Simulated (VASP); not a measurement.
Calculation: PBEsol GGA, VASP's PBE PAW potentials (set 64) (plane waves; VASP).

A VASP calculation is set up with these files.

**POSCAR**
```
CeRh3
1
    3.9940581418     0.0000000000    -0.0000000000
   -0.0000000000     3.9940581418     0.0000000000
   -0.0000000000     0.0000000000     3.9940581418
Ce Rh
1 3
Direct
  0.0000000000   0.0000000000   0.0000000000
  0.5000000000   0.0000000000   0.5000000000
  0.0000000000   0.5000000000   0.5000000000
  0.5000000000   0.5000000000   0.0000000000
```

**KPOINTS**
```
Automatic mesh
0
Gamma
7 7 7
0 0 0
```

**INCAR**
```
ISIF = 3
LCHARG = .FALSE.
EDIFFG = -0.02   ! ionic stop
NELM = 100   ! most electronic steps
SYSTEM = CeRh3
GGA = PS
PREC = Accurate
LASPH = .TRUE.   ! aspherical one-centre terms
LREAL = .FALSE.   ! projection in real space or not
EDIFF = 1E-6   ! SCF stop (eV)
ALGO = Normal   ! blocked Davidson
LMAXMIX = 6   ! l cut-off of mixed one-centre charges
ENCUT = 400   ! plane-wave cut-off (eV)
IBRION = 2
NSW = 60
LWAVE = .FALSE.
SIGMA = 0.1
ISMEAR = 1   ! Methfessel-Paxton
```

POTCAR, in this order: Ce Rh_pv (PBE.64 set). Program: vasp_std.

The resulting files:

OSZICAR:
```
       N       E                     dE             d eps       ncg     rms          rms(c)
DAV:   1     0.598136057171E+03    0.59814E+03   -0.27409E+04  1520   0.186E+03
DAV:   2     0.326194013066E+02   -0.56552E+03   -0.55132E+03  1376   0.503E+02
DAV:   3    -0.298304892045E+02   -0.62450E+02   -0.58048E+02  1754   0.142E+02
DAV:   4    -0.363342245084E+02   -0.65037E+01   -0.54092E+01  2314   0.345E+01
DAV:   5    -0.366234238307E+02   -0.28920E+00   -0.28730E+00  2092   0.735E+00    0.331E+01
DAV:   6    -0.365660266255E+02    0.57397E-01   -0.71708E+01  2036   0.496E+01    0.145E+01
DAV:   7    -0.334588671384E+02    0.31072E+01   -0.24430E+01  1950   0.263E+01    0.641E+00
DAV:   8    -0.336844942738E+02   -0.22563E+00   -0.84971E+00  2052   0.208E+01    0.714E+00
DAV:   9    -0.333794881191E+02    0.30501E+00   -0.12949E+00  2102   0.738E+00    0.132E+00
DAV:  10    -0.333909335975E+02   -0.11445E-01   -0.18349E-01  2340   0.224E+00    0.101E+00
DAV:  11    -0.333905052614E+02    0.42834E-03   -0.85065E-03  2122   0.433E-01    0.922E-01
DAV:  12    -0.333865153741E+02    0.39899E-02   -0.31629E-02  1902   0.117E+00    0.815E-02
DAV:  13    -0.333865594930E+02   -0.44119E-04   -0.67027E-04  1914   0.142E-01    0.311E-02
DAV:  14    -0.333865715723E+02   -0.12079E-04   -0.13284E-04  2072   0.759E-02    0.537E-02
DAV:  15    -0.333865532056E+02    0.18367E-04   -0.14821E-04  1732   0.815E-02    0.890E-03
DAV:  16    -0.333865533909E+02   -0.18535E-06   -0.79522E-06  1624   0.208E-02
   1 F= -.33386553E+02 E0= -.33387122E+02  d E =-.333866E+02
       N       E                     dE             d eps       ncg     rms          rms(c)
DAV:   1    -0.334017029016E+02   -0.15150E-01   -0.29038E-01  1546   0.446E+00    0.101E+00
DAV:   2    -0.333980379825E+02    0.36649E-02   -0.21802E-01  1922   0.295E+00    0.103E+00
DAV:   3    -0.333899954395E+02    0.80425E-02   -0.18759E-01  1952   0.256E+00    0.642E-01
DAV:   4    -0.333864514279E+02    0.35440E-02   -0.35273E-02  2018   0.115E+00    0.131E-01
DAV:   5    -0.333863772559E+02    0.74172E-04   -0.73592E-04  1868   0.148E-01    0.497E-02
DAV:   6    -0.333863882352E+02   -0.10979E-04   -0.27319E-04  2304   0.669E-02    0.290E-02
DAV:   7    -0.333863893268E+02   -0.10916E-05   -0.80609E-06  1602   0.145E-02    0.337E-02
DAV:   8    -0.333863889008E+02    0.42593E-06   -0.16349E-05  1888   0.229E-02    0.104E-02
DAV:   9    -0.333863890390E+02   -0.13813E-06   -0.66424E-07  1068   0.677E-03
   2 F= -.33386389E+02 E0= -.33386969E+02  d E =0.164352E-03
       N       E                     dE             d eps       ncg     rms          rms(c)
DAV:   1    -0.333930646264E+02   -0.66757E-02   -0.12877E-01  1514   0.298E+00    0.639E-01
DAV:   2    -0.333903502511E+02    0.27144E-02   -0.78822E-02  1934   0.177E+00    0.641E-01
DAV:   3    -0.333884070339E+02    0.19432E-02   -0.76676E-02  1932   0.166E+00    0.415E-01
DAV:   4    -0.333866180628E+02    0.17890E-02   -0.13513E-02  1946   0.697E-01    0.516E-02
DAV:   5    -0.333866275642E+02   -0.95014E-05   -0.31212E-04  1854   0.892E-02    0.487E-02
DAV:   6    -0.333866098747E+02    0.17689E-04   -0.14113E-04  2166   0.667E-02    0.173E-02
DAV:   7    -0.333866125364E+02   -0.26617E-05   -0.26715E-05  1898   0.332E-02    0.175E-02
DAV:   8    -0.333866105976E+02    0.19389E-05   -0.93882E-06  1604   0.222E-02    0.320E-03
DAV:   9    -0.333866103574E+02    0.24012E-06   -0.90055E-07  1150   0.717E-03
   3 F= -.33386610E+02 E0= -.33387183E+02  d E =-.569665E-04
```

### OUTCAR
```
------------------------ aborting loop because EDIFF is reached ----------------------------------------
  FORCE on cell =-STRESS in cart. coord.  units (eV):
  Direction    XX          YY          ZZ          XY          YZ          ZX
  --------------------------------------------------------------------------------------
  Total        0.0049165      0.0049165      0.0049165     -0.0000000      0.0000000     -0.0000000
  in kB        0.1237748      0.1237748      0.1237748     -0.0000000      0.0000000     -0.0000000
  external PRESSURE =       0.1237748 kB  Pullay stress =       0.0000000 kB
  volume of cell :       63.64
      direct lattice vectors                 reciprocal lattice vectors
     3.992495842  0.000000000  0.000000000     0.250469891  0.000000000  0.000000000
    -0.000000000  3.992495842  0.000000000    -0.000000000  0.250469891  0.000000000
    -0.000000000 -0.000000000  3.992495842    -0.000000000 -0.000000000  0.250469891
  FREE ENERGIE OF THE ION-ELECTRON SYSTEM (eV)
  ---------------------------------------------------
  free  energy   TOTEN  =       -33.3866103574 eV

  energy  without entropy=      -33.3883289380  energy(sigma->0) =      -33.38718322

 reached required accuracy - stopping structural energy minimisation
```
(Selected blocks of OUTCAR.)

File CONTCAR:
```
CeRh3
   1.00000000000000
     3.9924958417708201    0.0000000000000000    0.0000000000000000
    -0.0000000000000000    3.9924958417708201    0.0000000000000000
    -0.0000000000000000   -0.0000000000000000    3.9924958417708201
  Ce              Rh
     1     3
Direct
     0.0000000000000000    0.0000000000000000    0.0000000000000000
     0.5000000000000000    0.0000000000000000    0.5000000000000000
     0.0000000000000000    0.5000000000000000    0.5000000000000000
     0.5000000000000000    0.5000000000000000    0.0000000000000000
```

The structure comes from a computed database's CeRh3 entry (Pm-3m); how it stands against other phases isn't given here. This run relaxes it. Symmetry was kept, so distortions that lower it aren't found. The start is the result of an earlier pass. The run is not spin-polarised, so no magnetic state was tried. The electron count is odd and the run is not spin-polarised, which forces a metal.
